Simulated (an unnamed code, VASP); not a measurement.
# Cross-check of CmAs between VASP and the unnamed code, part 2 of 2

Aim: how closely do two programs agree when they are given the same cell, functional and k mesh?

VASP 6.6.1 and the unnamed code.

So far: Starting point; VASP: relaxation of cell and atoms, PBEsol, DFT+U.

In doubt: an open 5f shell, unless half filled, can sit in one of many states, so energies may not be the lowest and differences between runs may mislead.

**3. The unnamed code: relaxation of cell and atoms, PBEsol, DFT+U**

Level of this step: the unnamed code beside VASP: Kohn-Sham DFT, plane waves, PBEsol, DFT+U (unnamed code).

The unnamed code runs on its default PAW (the set named soft_2) files.

The same cell, functional, mesh and smearing now go to the unnamed code, which takes its cutoff from its data sets.

Input file input.yaml:

```yaml
crystal:
  lattice:
    - [0.0, 2.9505, 2.9505]
    - [2.9505, 0.0, 2.9505]
    - [2.9505, 2.9505, 0.0]
  atoms:
    - { symbol: Cm, position: [0.5, 0.5, 0.5], spin: 7.0 }
    - { symbol: As, position: [0.0, 0.0, 0.0] }
hamiltonian:
  xc: pbesol
  pseudopotentials: { kind: paw }
  hubbard: { sites: [{ species: Cm, l: f, u_eff: 7.0 }] }
magnetization:
  spin_polarized: true
kpoints:
  mp_grid: { grid: [6, 6, 6] }
scf:
  occupations: { method: fermi_dirac, width: 0.05 }
relax:
  f_tol: 0.01
  max_steps: 60
  cell: { stress_tol: 0.05 }
output:
  forces: true
  stress: true
```

On the command line:

```sh
$ dft run input.yaml --threads 4 --pin off --max-ram 9216MiB --backend cpu --events-out ev --progress --plain --runs-dir out
```

Numbers of over 12 decimals in the logs are rounded to 6 here.

What it wrote:

```text
Cm: projections on atomic orbitals take those of the free atom [Xe 4f14 5d10] 5f7 6s2 6p6 6d1 7s2, of charge +0.00 (hamiltonian.pseudopotentials.projection_atoms); the dataset's partial waves leave at most 1.5e-4 of an orbital's norm unspanned inside its sphere
As: projections on atomic orbitals take those of the free atom [Ar] 3d10 4s2 4p3, of charge +0.00 (hamiltonian.pseudopotentials.projection_atoms); the dataset's partial waves leave at most 1.7e-6 of an orbital's norm unspanned inside its sphere
Engine: dft, aarch64-unknown-linux-gnu
Pseudopotentials: kind: paw
Pseudopotential: Cm, paw, valence charge 18, recommended cutoff 420 eV (normal), Cm.paw
Pseudopotential: As, paw, valence charge 15, recommended cutoff 420 eV (normal), As.paw
Functional definition: PBEsol
  exchange = pbesol_x
  correlation = pbesol_c
Crystal: 2 atoms, lattice volume = 51.371 Å³
Basis set: ecut = 420 eV, 965 PW (Γ), exchange–correlation on 60×60×60 points (8 copies of the dense FFT grid, shifted against one another)
Bands: 24, of which v1, the nominal top of the filled ones, is band 17 counted from 1 (16 counted from 0)
Symmetry: 48 space group operations
Space group: Fm-3m (ITA 225), of the structure as read, at distance tolerance 3.7e-5 Å
Magnetic group: BNS 225.116 (UNI 1618), of the structure as read, at distance tolerance 3.7e-5 Å
k-points: 16 of 216
Non-local potential: Cm, projectors of the file, l = 0: 3, l = 1: 2, l = 2: 2, l = 3: 3
Non-local potential: As, projectors of the file, l = 0: 2, l = 1: 2, l = 2: 3, l = 3: 1
PAW form: soft (Blöchl's): semilocal exchange-correlation on the pseudo side does not see the compensation charge
PAW frozen core: Cm, regenerated for the run's functional, and the local potential with it (the file was generated under x = pbe(κ = 0.804, μ = 0.219515), c = pbe(β = 0.066725))
PAW frozen core: As, regenerated for the run's functional, and the local potential with it (the file was generated under x = pbe(κ = 0.804, μ = 0.219515), c = pbe(β = 0.066725))
PAW one-centre angular grid: Cm, 590 points (default); XC on 64 Gauss nodes
PAW one-centre angular grid: As, 590 points (default); XC on 64 Gauss nodes
Initial density: superposition of atomic densities (chi_scale 0.1, normalization cell, long waves kept (reshape's long-wave potential 0.00 eV rms))
Starting moments: Σ|m| = 7 μB on 1 of 2 sites
Initial wavefunctions: pseudopotential atomic-orbital guess
Functional: x = pbesol(κ = 0.804, μ = 0.123457), c = pbesol(β = 0.046)
iter 1 solved again at ethr=3.04e-3 eV; its pass at ethr=3.10e-3 eV (dr2=1.00e0 eV) is discarded
SCF iter   1: F=—  HF=-20809.333755 eV  |F-HF|=—  |Δ(HF+E_count)|=         —  Δρ=2.83e-2 (↑2.83e-2 ↓1.94e-2)  dr2=1.02e0  dr2_m=8.19e-2  M=6.975 μB ∫|m|=7.214 μB  β_m=0.30  ethr=3.04e-3  ⟨swp⟩=1.0  Hψ=3874  notcnv=0
Mixer restart at iter 1: flushing history
preconditioner: auto → Kerker (q_TF=auto, 2.534 Å⁻¹)  [metal: Δε(μ)=0.031 eV  Ē_g=13.443 eV  σ=0.050 eV  W_gap=0.15  n_scr=14 (ndim 8)  ℏωp=23.7 eV  f_vac=0.000  D(μ)=0.63/eV (n_scr^D=0)]
spin=Collinear: Kerker preconditioning applied to the charge; magnetization (m = ρ↑ − ρ↓) channel mixes plain (no charge-response kernel on spin).
SCF iter   2: F=—  HF=-20809.149905 eV  |F-HF|=—  |Δ(HF+E_count)|=   1.84e-1  Δρ=1.90e-2 (↑1.90e-2 ↓1.46e-2)  dr2=4.79e-1  dr2_m=3.32e-2  M=6.987 μB ∫|m|=7.228 μB  β_m=0.56  ethr=3.04e-3  ⟨swp⟩=2.0  Hψ=1002  notcnv=0
SCF iter   3: F=—  HF=-20809.019948 eV  |F-HF|=—  |Δ(HF+E_count)|=   1.30e-1  Δρ=4.88e-3 (↑4.74e-3 ↓4.88e-3)  dr2=3.77e-2  dr2_m=2.64e-4  M=6.997 μB ∫|m|=7.256 μB  β_m=0.64  ethr=1.45e-3  ⟨swp⟩=3.0  Hψ=1594  notcnv=0  defer=1
SCF iter   4: F=—  HF=-20809.014666 eV  |F-HF|=—  |Δ(HF+E_count)|=         —  Δρ=1.28e-3 (↑1.28e-3 ↓1.19e-3)  dr2=3.11e-3  dr2_m=9.02e-5  M=6.999 μB ∫|m|=7.270 μB  β_m=0.64  ethr=1.14e-4  ⟨swp⟩=2.4  Hψ=1547  notcnv=0  defer=7
Mixer restart at iter 4: flushing history
SCF iter   5: F=—  HF=-20809.014646 eV  |F-HF|=—  |Δ(HF+E_count)|=   1.93e-5  Δρ=7.50e-4 (↑7.50e-4 ↓7.25e-4)  dr2=1.14e-3  dr2_m=1.72e-5  M=6.999 μB ∫|m|=7.272 μB  β_m=0.82  ethr=9.42e-6  ⟨swp⟩=2.4  Hψ=1190  notcnv=0  defer=7
SCF iter   6: F=—  HF=-20809.014796 eV  |F-HF|=—  |Δ(HF+E_count)|=   1.49e-4  Δρ=2.34e-4 (↑2.08e-4 ↓2.34e-4)  dr2=1.66e-4  dr2_m=7.80e-7  M=6.999 μB ∫|m|=7.275 μB  β_m=0.71  ethr=3.45e-6  ⟨swp⟩=2.0  Hψ=940  notcnv=0  defer=7
SCF iter   7: F=—  HF=-20809.014693 eV  |F-HF|=—  |Δ(HF+E_count)|=   1.02e-4  Δρ=1.22e-4 (↑1.22e-4 ↓9.75e-5)  dr2=2.54e-5  dr2_m=1.05e-6  M=6.999 μB ∫|m|=7.276 μB  β_m=0.85  ethr=5.02e-7  ⟨swp⟩=2.0  Hψ=1253  notcnv=0  defer=7
SCF iter   8: F=—  HF=-20809.014697 eV  |F-HF|=—  |Δ(HF+E_count)|=   4.06e-6  Δρ=3.42e-5 (↑3.42e-5 ↓2.34e-5)  dr2=8.11e-7  dr2_m=2.35e-7  M=6.999 μB ∫|m|=7.276 μB  β_m=0.83  ethr=7.71e-8  ⟨swp⟩=2.0  Hψ=1033  notcnv=0  defer=7
SCF iter   9: F=—  HF=-20809.014697 eV  |F-HF|=—  |Δ(HF+E_count)|=   7.23e-8  Δρ=1.06e-5 (↑8.30e-6 ↓1.06e-5)  dr2=2.46e-7  dr2_m=5.11e-9  M=6.999 μB ∫|m|=7.276 μB  β_m=0.89  ethr=2.46e-9  ⟨swp⟩=2.0  Hψ=1084  notcnv=0  defer=7
[...]
Σ components = -20809.014959   (vs F -20809.014959, Δ=0.00e0)
--- Forces (eV/Å), atoms counted from 1 ---
  atom   1  Cm     0.00000000    -0.00000000     0.00000000
  atom   2  As    -0.00000000     0.00000000     0.00000000
  max |Σ_I F_I| component: 4.19e-29 eV/Å
--- Stress (GPa, compression-positive) ---
       -0.000862      -0.000000      -0.000000
       -0.000000      -0.000862      -0.000000
       -0.000000      -0.000000      -0.000862
  P = ⅓ Tr σ = -0.0009 GPa (-0.009 kbar)
Occupation matrices written to <dir>
--- The result so far, ahead of a search for a lower minimum behind the relaxation; the run's own can be another ---
--- Relaxed structure (3 steps of the walk, 2 accepted, 1 SCFs on fresh bases) ---
  F+E_penalty+E_count = -20809.01495854 eV   max|allowed force component| = 2.110e-29 eV/Å   (the final SCF, on the basis selected at the relaxed cell)
  cell:  # Å, volume = 51.1129 Å³
    - [0, 2.945553, 2.945553]
    - [2.945553, 0, 2.945553]
    - [2.945553, 2.945553, 0]
  atoms:
    - { symbol: Cm, position: [0.5, 0.5, 0.5] }
    - { symbol: As, position: [0, 0, 0] }
--- Search for a lower minimum behind the relaxation: the rows below count on from the relaxation's ---
iter 1 solved again at ethr=3.03e-3 eV; its pass at ethr=3.10e-3 eV (dr2=1.00e0 eV) is discarded
SCF iter   1: F=—  HF=-20809.334132 eV  |F-HF|=—  |Δ(HF+E_count)|=         —  Δρ=2.83e-2 (↑2.83e-2 ↓1.94e-2)  dr2=1.01e0  dr2_m=8.12e-2  M=6.972 μB ∫|m|=7.212 μB  β_m=0.30  ethr=3.03e-3  ⟨swp⟩=1.0  Hψ=3893  notcnv=0
Mixer restart at iter 1: flushing history
preconditioner: auto → Kerker (q_TF=auto, 2.536 Å⁻¹)  [metal: Δε(μ)=0.052 eV  Ē_g=13.454 eV  σ=0.050 eV  W_gap=0.25  n_scr=14 (ndim 8)  ℏωp=23.8 eV  f_vac=0.000  D(μ)=0.62/eV (n_scr^D=0)]
spin=Collinear: Kerker preconditioning applied to the charge; magnetization (m = ρ↑ − ρ↓) channel mixes plain (no charge-response kernel on spin).
SCF iter   2: F=—  HF=-20809.150347 eV  |F-HF|=—  |Δ(HF+E_count)|=   1.84e-1  Δρ=1.90e-2 (↑1.90e-2 ↓1.46e-2)  dr2=4.79e-1  dr2_m=3.29e-2  M=6.984 μB ∫|m|=7.226 μB  β_m=0.57  ethr=3.03e-3  ⟨swp⟩=2.0  Hψ=1002  notcnv=0
SCF iter   3: F=—  HF=-20809.020119 eV  |F-HF|=—  |Δ(HF+E_count)|=   1.30e-1  Δρ=4.89e-3 (↑4.74e-3 ↓4.89e-3)  dr2=3.75e-2  dr2_m=2.53e-4  M=6.996 μB ∫|m|=7.255 μB  β_m=0.64  ethr=1.45e-3  ⟨swp⟩=3.1  Hψ=1612  notcnv=0  defer=1
SCF iter   4: F=—  HF=-20809.014923 eV  |F-HF|=—  |Δ(HF+E_count)|=         —  Δρ=1.29e-3 (↑1.29e-3 ↓1.20e-3)  dr2=3.12e-3  dr2_m=8.96e-5  M=6.998 μB ∫|m|=7.269 μB  β_m=0.64  ethr=1.14e-4  ⟨swp⟩=2.5  Hψ=1542  notcnv=0  defer=6
Mixer restart at iter 4: flushing history
SCF iter   5: F=—  HF=-20809.014907 eV  |F-HF|=—  |Δ(HF+E_count)|=   1.57e-5  Δρ=7.54e-4 (↑7.54e-4 ↓7.30e-4)  dr2=1.14e-3  dr2_m=1.72e-5  M=6.998 μB ∫|m|=7.271 μB  β_m=0.82  ethr=9.46e-6  ⟨swp⟩=2.4  Hψ=1206  notcnv=0  defer=6
SCF iter   6: F=—  HF=-20809.015057 eV  |F-HF|=—  |Δ(HF+E_count)|=   1.49e-4  Δρ=2.35e-4 (↑2.09e-4 ↓2.35e-4)  dr2=1.64e-4  dr2_m=7.96e-7  M=6.998 μB ∫|m|=7.274 μB  β_m=0.71  ethr=3.46e-6  ⟨swp⟩=2.0  Hψ=940  notcnv=0  defer=6
SCF iter   7: F=—  HF=-20809.014955 eV  |F-HF|=—  |Δ(HF+E_count)|=   1.02e-4  Δρ=1.22e-4 (↑1.22e-4 ↓9.75e-5)  dr2=2.53e-5  dr2_m=1.05e-6  M=6.998 μB ∫|m|=7.275 μB  β_m=0.85  ethr=4.98e-7  ⟨swp⟩=2.0  Hψ=1253  notcnv=0  defer=6
SCF iter   8: F=—  HF=-20809.014959 eV  |F-HF|=—  |Δ(HF+E_count)|=   3.99e-6  Δρ=3.44e-5 (↑3.44e-5 ↓2.34e-5)  dr2=8.07e-7  dr2_m=2.37e-7  M=6.998 μB ∫|m|=7.275 μB  β_m=0.83  ethr=7.67e-8  ⟨swp⟩=2.0  Hψ=1033  notcnv=0  defer=6
SCF iter   9: F=—  HF=-20809.014958 eV  |F-HF|=—  |Δ(HF+E_count)|=   7.17e-8  Δρ=1.06e-5 (↑8.30e-6 ↓1.06e-5)  dr2=2.42e-7  dr2_m=5.38e-9  M=6.998 μB ∫|m|=7.275 μB  β_m=0.89  ethr=2.45e-9  ⟨swp⟩=2.1  Hψ=1103  notcnv=0  defer=6
SCF iter  10: F=-20809.014959 eV  HF=-20809.014959 eV  |F-HF|=9.68e-10  |Δ(HF+E_count)|=   4.75e-8  Δρ=4.19e-6 (↑4.19e-6 ↓3.25e-6)  dr2=2.01e-8  dr2_m=4.93e-10  M=6.998 μB ∫|m|=7.275 μB  ethr=3.03e-10  ⟨swp⟩=1.0  Hψ=2183  notcnv=0
SCF 1 converged in 10 iterations: F = -20809.014959 eV  dr2 = 2.01e-8
SCF converged after 6 iterations
Magnetization: 6.9980 μB (19.9990 up, 13.0010 down)
Absolute magnetization: 7.2709 μB (∫|ρ↑−ρ↓|, with the PAW one-centre terms)
Spin contamination: 0.0464 ħ² per cell (⟨S²⟩ above its minimum at these occupations)
Per-site moments (μB) at R_I (Å): [(6.847077, 1.215041), (-0.127899, 1.215041)]
Free energy (F): -20809.014959 eV
Harris-Foulkes:  -20809.014959 eV  (|F-HF|=0.00e0)
Internal energy: -20809.011714 eV  (E = F + TS)
E sigma→0 (E₀):  -20809.013336 eV
Entropy (-TS):   -0.003244 eV (-1.622 meV/atom)
Fermi energy:    12.929259 eV
--- Per-component energies (eV) ---
  E_band       = -215.206312
  E_kinetic    = 461.521264
  E_local      = -3426.708881  (includes V_loc(G=0)·N_el)
  E_nonlocal   = 113.080204
  E_hartree    = 1590.172730
  E_xc         = -254.941907
  E_vxc        = -272.896133  (∫ρ·V_xc dr)
  E_hubbard    = 0.219444  (on-site DFT+U / exact-exchange correction)
  E_vhub       = -24.172408  (the Hubbard potential's part of the band-sum identity)
  E_paw        = -15498.126654  (= ΣΔE_a)
  E_vpaw       = -246.375785  (= ΣTr[D̂ρ^β])
  E_aug_tail   = 0.000008  (compensation charges beyond the density's cutoff)
  E_ewald      = -3795.445990
  E_core_change = 1.218067  (= ΣΔE_core)
  E_smearing   = -0.003244  (= −TS)
  E_closure    = 0.000000  (closes the sum)
  Σ components = -20809.014959   (vs F -20809.014959, Δ=0.00e0)
--- Forces (eV/Å), atoms counted from 1 ---
  atom   1  Cm     0.00000000    -0.00000000     0.00000000
  atom   2  As    -0.00000000     0.00000000     0.00000000
  max |Σ_I F_I| component: 4.19e-29 eV/Å
--- Stress (GPa, compression-positive) ---
       -0.000862      -0.000000      -0.000000
       -0.000000      -0.000862      -0.000000
       -0.000000      -0.000000      -0.000862
  P = ⅓ Tr σ = -0.0009 GPa (-0.009 kbar)
--- Relaxed structure (3 steps of the walk, 2 accepted, 1 SCFs on fresh bases) ---
  F+E_penalty+E_count = -20809.01495854 eV   max|allowed force component| = 2.110e-29 eV/Å   (the final SCF, on the basis selected at the relaxed cell)
  cell:  # Å, volume = 51.1129 Å³
    - [0, 2.945553, 2.945553]
    - [2.945553, 0, 2.945553]
    - [2.945553, 2.945553, 0]
  atoms:
    - { symbol: Cm, position: [0.5, 0.5, 0.5] }
    - { symbol: As, position: [0, 0, 0] }
```

Elapsed: 5.7 s, on 4 threads of Arm Neoverse V1, shared host; peak memory 0.44 GiB; 17 s of CPU time.

**4. Comparison**

Known differences besides the potentials themselves: U acts on the PAW sphere in VASP and on atomic orbitals in the unnamed code, so only states and trends compare; both relaxations stop at a tolerance, which leaves soft axes loose, and VASP keeps its plane-wave basis; the data sets hold 33 valence electrons in the unnamed code (default PAW (the set named soft_2) files) and 23 in VASP; the cutoff is 420 eV in the unnamed code and 400 eV in VASP; the unnamed code makes its cores anew for this functional, VASP keeps those of its PBE data sets; the unnamed code adds a Pulay correction to the stress that steers its cell, VASP none; site moments are counted in spheres of each program's own size. Total energies have different zeros and are not compared.

Both answers:

```
                                         quantity  unnamed  VASP  difference
                                      volume (Å³)   51.11  51.23     -0.22 %
edge a after relaxation, in the typed setting (Å)   4.166  4.169     -0.08 %
                                total moment (μB)    7.00   7.00        0.00
                               moment on Cm1 (μB)    6.85   6.95       -0.10
                               moment on As2 (μB)   -0.13  -0.11       -0.02
```

The walks stopped with 0.00 GPa left in the unnamed code and 0.00 GPa in VASP; each walk ends within a tolerance, so the volume difference is uncertain by about these residues over the bulk modulus, most in soft cells.

**5. Results**

- difference in volume (relaxation of cell and atoms, PBEsol, DFT+U): -0.22 %

**Reading.** The difference in volume is -0.22 % (relaxation of cell and atoms, PBEsol, DFT+U). How closely two codes agree says nothing of how well the functional describes the real material.

[Lines on the potential files, build, host, timing and source positions are cut from VASP's logs without a mark.]

[Logs are printed without paths, hosts, clocks, repeated set-up lines and the standing remarks that a program may print on its own settings, such as how far it seeks lower states.]

[Hosts, paths, dates, database ids (printed as entryN), source tags and the programs' standing remarks are cut or masked in the printed files.]
